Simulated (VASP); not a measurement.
# CaO in VASP: how settings move the PBE single point

Aim: see what changed inputs do to the PBE single point of rocksalt CaO, under -2.0 % biaxial strain in x and y, free along z.

Program: VASP 6.6.1. PAW datasets, plane waves. Calculated at 0 K for a non-magnetic (in the reference) cell.

## (1) The system as given

The cell comes from an earlier relaxation with r2SCAN in another program, then strained, with the atoms relaxed again. Some of the altered inputs switch spin polarisation on.

It is tetragonal, I4/mmm (No. 139); a = 3.323 Å, c = 4.847 Å in the conventional setting, 13.38 Å³ an atom. Ca has 6 O at 2.35–2.42 Å; O has 6 Ca at 2.35–2.42 Å.

Structure file:

```cif
data_structure
_symmetry_space_group_name_H-M 'P 1'
_symmetry_Int_Tables_number 1
_cell_length_a 3.3753
_cell_length_b 3.3753
_cell_length_c 3.3228
_cell_angle_alpha 60.513
_cell_angle_beta 60.513
_cell_angle_gamma 58.974
_cell_volume 26.76
loop_
_atom_site_label
_atom_site_type_symbol
_atom_site_fract_x
_atom_site_fract_y
_atom_site_fract_z
_atom_site_occupancy
Ca1 Ca 0.00000 0.00000 0.00000 1
O1 O 0.50000 0.50000 0.50000 1
```

## (2) The reference run

INCAR

```
ENCUT = 520.000000
SIGMA = 0.020000
EDIFF = 1.00e-07
GGA = PE
PREC = Accurate
IBRION = -1
ISIF = 2
ISMEAR = -1
NBANDS = 15
NELM = 120
NSW = 0
LASPH = .TRUE.
LCHARG = .FALSE.
LWAVE = .FALSE.
LREAL = .FALSE.
```

KPOINTS

```
KPOINTS created by Atomic Simulation Environment
0
Gamma
10 10 10
0 0 0
```

POSCAR

```
Ca O
 1.0000000000000000
     0.0000000000000000    2.3495991112999999    2.4232666742000002
     2.3495991112999999    0.0000000000000000    2.4232666742000002
     2.3495991112999999    2.3495991112999999    0.0000000000000000
 Ca  O
   1   1
Cartesian
  0.0000000000000000  0.0000000000000000  0.0000000000000000
  2.3495991112999999  2.3495991112999999  2.4232666741999997
```

A file KPOINTS_OPT adds named points for the levels; it doesn't enter the self-consistent loop.

Potentials: the recommended PBE PAW datasets, 16 valence electrons.

Run with:

```console
$ mpirun -np 1 vasp_std
```

The closing lines of the self-consistent loop in OSZICAR:

```text
DAV:  12    -0.127617980607E+02    0.77141E-06   -0.73001E-06  3599   0.276E-02    0.156E-03
DAV:  13    -0.127617981654E+02   -0.10463E-06   -0.31424E-07  3712   0.476E-03    0.360E-04
DAV:  14    -0.127617981140E+02    0.51405E-07   -0.19752E-08  1936   0.144E-03
   1 F= -.12761798E+02 E0= -.12761798E+02  d E =-.150579E-10
```

Wall time 35 s (1 MPI rank of Intel Xeon Platinum 8488C, shared host); peak memory 0.21 GiB.

Values of the reference: energy (σ→0) -12.7618 eV, pressure 7.10 GPa, gap on the mesh 3.57 eV.

## (3) Variant 1

Changes to INCAR since step 2:

```diff
@@ -15 +15,3 @@
 LREAL = .FALSE.
+ISPIN = 2
+MAGMOM = -1 1
```

KPOINTS is that of step 2.

POSCAR is that of step 2.

Run with:

```console
$ mpirun -np 1 vasp_std
```

Printed to the terminal (iteration lines stand in OSZICAR):

```text
POSCAR found type information on POSCAR CaO
 POSCAR found :  2 types and       2 ions
 LDA part: xc-table for (Slater+PW92), standard interpolation
 POSCAR, INCAR and KPOINTS ok, starting setup
 FFT: planning ... GRIDC
 FFT: planning ... GRID_SOFT
 FFT: planning ... GRID
 WAVECAR not read
 entering main loop
```

OSZICAR:

```text
N       E                     dE             d eps       ncg     rms          rms(c)
DAV:   1     0.124396682735E+03    0.12440E+03   -0.84125E+03  6120   0.110E+03
DAV:   2    -0.883399963400E+01   -0.13323E+03   -0.12450E+03  7628   0.293E+02
DAV:   3    -0.138474371131E+02   -0.50134E+01   -0.49842E+01  7228   0.587E+01
DAV:   4    -0.139801681092E+02   -0.13273E+00   -0.13263E+00  8690   0.845E+00
DAV:   5    -0.139819687481E+02   -0.18006E-02   -0.18006E-02  7246   0.812E-01    0.109E+01
DAV:   6    -0.128006223423E+02    0.11813E+01   -0.50198E+00  6792   0.212E+01    0.376E+00
DAV:   7    -0.127643676549E+02    0.36255E-01   -0.38431E-01  6990   0.626E+00    0.179E+00
DAV:   8    -0.127549965123E+02    0.93711E-02   -0.74990E-02  8075   0.295E+00    0.597E-01
DAV:   9    -0.127610919798E+02   -0.60955E-02   -0.94690E-03  6715   0.897E-01    0.175E-01
DAV:  10    -0.127614230440E+02   -0.33106E-03   -0.46028E-04  7741   0.195E-01    0.784E-02
DAV:  11    -0.127617199258E+02   -0.29688E-03   -0.20282E-04  7263   0.121E-01    0.439E-02
DAV:  12    -0.127617977708E+02   -0.77845E-04   -0.49011E-05  7457   0.582E-02    0.633E-03
DAV:  13    -0.127617981649E+02   -0.39410E-06   -0.18326E-06  7465   0.133E-02    0.249E-03
DAV:  14    -0.127617981216E+02    0.43215E-07   -0.35808E-07  7351   0.543E-03
   1 F= -.12761798E+02 E0= -.12761798E+02  d E =-.151530E-10  mag=    -0.0000
```

OUTCAR, selected sections:

```text
k-points           NKPTS =    102   k-points in BZ     NKDIM =    102   number of bands    NBANDS=     15

   NELECT =      16.0000    total number of electrons

   dimension x,y,z NGX =    28 NGY =   28 NGZ =   28
   dimension x,y,z NGXF=    56 NGYF=   56 NGZF=   56

  energy-cutoff  :      520.00
  volume of cell :       26.76
      direct lattice vectors                 reciprocal lattice vectors
     0.000000000  2.349599111  2.423266674    -0.212802260  0.212802260  0.206333048
     2.349599111  0.000000000  2.423266674     0.212802260 -0.212802260  0.206333048
     2.349599111  2.349599111  0.000000000     0.212802260  0.212802260 -0.206333048

 k-points in reciprocal lattice and weights: KPOINTS created by Atomic Simulation Env
   0.00000000  0.00000000  0.00000000       0.001
   0.10000000  0.00000000  0.00000000       0.008
   0.20000000  0.00000000  0.00000000       0.008
   0.30000000 -0.00000000  0.00000000       0.008
   0.40000000  0.00000000  0.00000000       0.008
   0.50000000 -0.00000000  0.00000000       0.004
   0.10000000  0.10000000  0.00000000       0.002
   0.20000000  0.10000000  0.00000000       0.008
[... 94 more k-points ...]

 E-fermi :   2.9628

 k-point     1 :       0.0000    0.0000    0.0000
  band No.  band energies     occupation
      1     -34.9207      1.00000
      2     -15.6716      1.00000
      3     -15.6489      1.00000
      4     -15.6489      1.00000
      5     -13.0435      1.00000
      6       2.5081      1.00000
      7       2.5918      1.00000
      8       2.5918      1.00000
      9       7.5404      0.00000
     10       8.7368      0.00000
     11       8.9570      0.00000
     12       8.9570      0.00000
     13      10.3519      0.00000
     14      10.5942      0.00000
     15      17.8762      0.00000

 k-point     2 :       0.1000    0.0000    0.0000
  band No.  band energies     occupation
      1     -34.9092      1.00000
      2     -15.8289      1.00000
      3     -15.6722      1.00000
      4     -15.6528      1.00000
      5     -12.8643      1.00000
      6       2.1899      1.00000
      7       2.3955      1.00000
      8       2.4391      1.00000
      9       7.9988      0.00000
     10       8.8131      0.00000
     11       9.0363      0.00000
     12       9.1284      0.00000
     13      10.6055      0.00000
     14      10.8561      0.00000
     15      18.3002      0.00000

 k-point     3 :       0.2000    0.0000    0.0000
  band No.  band energies     occupation
      1     -34.8790      1.00000
      2     -16.2068      1.00000
      3     -15.6923      1.00000
      4     -15.6629      1.00000
      5     -12.4693      1.00000
      6       1.4021      1.00000
      7       2.0402      1.00000
      8       2.0741      1.00000
      9       8.8135      0.00000
     10       9.1207      0.00000
     11       9.5160      0.00000
     12       9.6030      0.00000
     13      11.2611      0.00000
     14      11.5315      0.00000
     15      18.9462      0.00000

[... the tables of k-points 4 to 102 left out ...]

  Total        1.5144039      1.5144039      0.5283624      0.0000000      0.0000000      0.0000000
  in kB       90.6846020     90.6846020     31.6390705      0.0000000      0.0000000      0.0000000
  external PRESSURE =      71.0027581 kB  Pullay stress =       0.0000000 kB

 POSITION                                       TOTAL-FORCE (eV/Angst)
 -----------------------------------------------------------------------------------
      0.00000      0.00000      0.00000         0.000000      0.000000      0.000000
      2.34960      2.34960      2.42327         0.000000      0.000000      0.000000
 -----------------------------------------------------------------------------------
    total drift:                                0.000000      0.000000      0.000000

  FREE ENERGIE OF THE ION-ELECTRON SYSTEM (eV)
  ---------------------------------------------------
  free  energy   TOTEN  =       -12.7617981216 eV

  energy  without entropy=      -12.7617981216  energy(sigma->0) =      -12.76179812
```

Wall time 63 s (1 MPI rank of Intel Xeon Platinum 8488C, shared host); peak memory 0.22 GiB.

Changed: ISPIN = 2, MAGMOM = -1 1. The run ends normally. Against the reference the energy moves by less than 0.1 meV/atom. The run starts with moments and ends with 0.00 μB a cell; with opposed starts a zero total doesn't show whether local moments remain.

## (4) Variant 2

INCAR

```
ENCUT = 520.000000
EDIFF = 1.00e-07
PREC = Accurate
IBRION = -1
ISIF = 2
NBANDS = 15
NSW = 0
LASPH = .TRUE.
LCHARG = .FALSE.
LWAVE = .FALSE.
LREAL = .FALSE.
METAGGA = TPSS
ISMEAR = 2
SIGMA = 0.3
NELM = 66
```

KPOINTS is that of step 2.

POSCAR is that of step 2.

Run with:

```console
$ mpirun -np 1 vasp_std
```

Standard output, without the iteration lines:

```text
POSCAR found type information on POSCAR CaO
 POSCAR found :  2 types and       2 ions
 -----------------------------------------------------------------------------
|                                                                             |
|                                                                             |
|     You enforced a specific xc type in the INCAR file but a different       |
|     I HOPE YOU KNOW WHAT YOU ARE DOING!                                     |
|                                                                             |
 -----------------------------------------------------------------------------

 LDA part: xc-table for (None), standard interpolation
 POSCAR, INCAR and KPOINTS ok, starting setup
 FFT: planning ... GRIDC
 FFT: planning ... GRID_SOFT
 FFT: planning ... GRID
 WAVECAR not read
 entering main loop
```

OSZICAR:

```text
N       E                     dE             d eps       ncg     rms          rms(c)
DAV:   1     0.185394901257E+03    0.18539E+03   -0.21265E+04  3182   0.216E+04
DAV:   2    -0.428579554380E+01   -0.18968E+03   -0.17520E+03  3942   0.352E+02
DAV:   3    -0.227128254819E+02   -0.18427E+02   -0.17146E+02  4764   0.102E+02
DAV:   4    -0.240271012347E+02   -0.13143E+01   -0.12829E+01  4393   0.257E+01
DAV:   5    -0.242267948153E+02   -0.19969E+00   -0.19632E+00  4727   0.774E+00    0.761E+00
DAV:   6    -0.249526529187E+02   -0.72586E+00   -0.65415E+01  3627   0.820E+01    0.123E+01
DAV:   7    -0.233526231545E+02    0.16000E+01   -0.41886E+00  3868   0.194E+01    0.952E+00
DAV:   8    -0.223558154641E+02    0.99681E+00   -0.60753E-01  3865   0.831E+00    0.642E+00
DAV:   9    -0.218307526276E+02    0.52506E+00   -0.38688E+00  4034   0.185E+01    0.291E+00
DAV:  10    -0.217471135448E+02    0.83639E-01   -0.49628E-01  3718   0.847E+00    0.445E-01
DAV:  11    -0.217547906831E+02   -0.76771E-02   -0.26236E-02  3180   0.182E+00    0.219E-01
DAV:  12    -0.217558988254E+02   -0.11081E-02   -0.16489E-03  3634   0.430E-01    0.845E-02
DAV:  13    -0.217558506934E+02    0.48132E-04   -0.36738E-04  3452   0.257E-01    0.313E-02
DAV:  14    -0.217559253420E+02   -0.74649E-04   -0.14900E-04  4449   0.131E-01    0.704E-02
DAV:  15    -0.217558544717E+02    0.70870E-04   -0.16621E-04  3739   0.129E-01    0.816E-03
DAV:  16    -0.217558632357E+02   -0.87640E-05   -0.14066E-05  4061   0.383E-02    0.524E-03
DAV:  17    -0.217558641292E+02   -0.89355E-06   -0.74673E-07  3922   0.934E-03    0.179E-03
DAV:  18    -0.217558641640E+02   -0.34733E-07   -0.20447E-07  3809   0.386E-03
   1 F= -.21755864E+02 E0= -.21756140E+02  d E =0.110520E-02
```

From OUTCAR:

```text
k-points           NKPTS =    102   k-points in BZ     NKDIM =    102   number of bands    NBANDS=     15

   NELECT =      16.0000    total number of electrons

   dimension x,y,z NGX =    28 NGY =   28 NGZ =   28
   dimension x,y,z NGXF=    56 NGYF=   56 NGZF=   56

  energy-cutoff  :      520.00
  volume of cell :       26.76
      direct lattice vectors                 reciprocal lattice vectors
     0.000000000  2.349599111  2.423266674    -0.212802260  0.212802260  0.206333048
     2.349599111  0.000000000  2.423266674     0.212802260 -0.212802260  0.206333048
     2.349599111  2.349599111  0.000000000     0.212802260  0.212802260 -0.206333048

 k-points in reciprocal lattice and weights: KPOINTS created by Atomic Simulation Env
   0.00000000  0.00000000  0.00000000       0.001
   0.10000000  0.00000000  0.00000000       0.008
   0.20000000  0.00000000  0.00000000       0.008
   0.30000000 -0.00000000  0.00000000       0.008
   0.40000000  0.00000000  0.00000000       0.008
   0.50000000 -0.00000000  0.00000000       0.004
   0.10000000  0.10000000  0.00000000       0.002
   0.20000000  0.10000000  0.00000000       0.008
[... 94 more k-points ...]

 E-fermi :   2.4246

 k-point     1 :       0.0000    0.0000    0.0000
  band No.  band energies     occupation
      1     -35.6381      2.00000
      2     -15.9709      2.00000
      3     -15.9501      2.00000
      4     -15.9501      2.00000
      5     -13.7275      2.00000
      6       2.3408      1.55625
      7       2.4194      1.03659
      8       2.4194      1.03658
      9       7.4443      0.00000
     10       8.8267      0.00000
     11       9.0532      0.00000
     12       9.0532      0.00000
     13      10.5102      0.00000
     14      10.7628      0.00000
     15      17.4984      0.00000

 k-point     2 :       0.1000    0.0000    0.0000
  band No.  band energies     occupation
      1     -35.6266      2.00000
      2     -16.1520      2.00000
      3     -15.9722      2.00000
      4     -15.9539      2.00000
      5     -13.5266      2.00000
      6       2.0154      2.04442
      7       2.2270      2.01748
      8       2.2684      1.89997
      9       7.9107      0.00000
     10       8.8885      0.00000
     11       9.1301      0.00000
     12       9.2285      0.00000
     13      10.7648      0.00000
     14      11.0255      0.00000
     15      17.9637      0.00000

 k-point     3 :       0.2000    0.0000    0.0000
  band No.  band energies     occupation
      1     -35.5964      2.00000
      2     -16.5619      2.00000
      3     -15.9921      2.00000
      4     -15.9636      2.00000
      5     -13.1028      2.00000
      6       1.2172      2.00000
      7       1.8747      1.99298
      8       1.9062      1.99811
      9       8.8140      0.00000
     10       9.0807      0.00000
     11       9.6236      0.00000
     12       9.7146      0.00000
     13      11.4244      0.00000
     14      11.7052      0.00000
     15      18.7511      0.00000

[... the tables of k-points 4 to 102 left out ...]

  Total        1.3162968      1.3162968      0.2937365      0.0000000      0.0000000      0.0000000
  in kB       78.8216778     78.8216778     17.5893487      0.0000000      0.0000000      0.0000000
  external PRESSURE =      58.4109015 kB  Pullay stress =       0.0000000 kB

 POSITION                                       TOTAL-FORCE (eV/Angst)
 -----------------------------------------------------------------------------------
      0.00000      0.00000      0.00000        -0.000000      0.000000     -0.000000
      2.34960      2.34960      2.42327         0.000000     -0.000000      0.000000
 -----------------------------------------------------------------------------------
    total drift:                                0.000000      0.000000      0.000000

  FREE ENERGIE OF THE ION-ELECTRON SYSTEM (eV)
  ---------------------------------------------------
  free  energy   TOTEN  =       -21.7558641640 eV

  energy  without entropy=      -21.7569693600  energy(sigma->0) =      -21.75614046
```

It took 3.2 min on 1 MPI rank of Intel Xeon Platinum 8488C, shared host; peak memory 0.19 GiB.

Changed: METAGGA = TPSS, ISMEAR = 2, SIGMA = 0.3, NELM = 66. The run ends normally. Its total energy is on another scale than the reference's; the pressure goes from 7.1 to 5.8 GPa, the gap on the mesh goes from 3.57 to 3.68 eV. The functional is now TPSS, on datasets made with PBE. Methfessel–Paxton smearing doesn't suit an insulator: it can give occupations over two and under zero at the band edges, with a Fermi level inside a band. These settings are too coarse to quote the result as the crystal's.

[end of part 1 of 2]
